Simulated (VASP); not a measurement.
All values below come from revPBE GGA, VASP's PBE PAW potentials (set 64) (plane waves; VASP).

VASP ran on this input.

### POSCAR
```
Mg2Ge
1
    0.0000000000     3.1966660127     3.1966660127
    3.1966660127     0.0000000000     3.1966660127
    3.1966660127     3.1966660127     0.0000000000
Mg Ge
2 1
Direct
  0.2500000000   0.2500000000   0.2500000000
  0.7500000000   0.7500000000   0.7500000000
  1.0000000000   0.0000000000   0.0000000000
```

**INCAR**
```
# general
SYSTEM =Mg2Ge
PREC   =Accurate
ENCUT  =520
LREAL  =.FALSE.
LASPH  =.TRUE.

# electronic loop
EDIFF  =1E-7
NELM   =100
ALGO   =Normal
LMAXMIX=4

# smearing
ISMEAR =0
SIGMA  =0.05

# functional
GGA    =RE

# ions
ISIF   =2

# output
LWAVE  =.FALSE.
LCHARG =.FALSE.
```

KPOINTS:
```
Automatic mesh
0
Gamma
6 6 6
0 0 0
```

POTCAR, in this order: Mg Ge_d (PBE.64 set). Program: vasp_std.

Task: What will the output report for the number of irreducible k-points (NKPTS), largest plane-wave count, number of space-group operations, FFT grid (NGX, NGY, NGZ)?

Result: 
The number of irreducible k-points (NKPTS) comes out as 16 and the largest plane-wave count is 1807. The number of space-group operations is 48 and the FFT grid (NGX, NGY, NGZ) is 36 × 36 × 36.

The compound is Mg2Ge in the antifluorite structure. This cell is one point of a volume scan, at 0.97 of the reference volume.
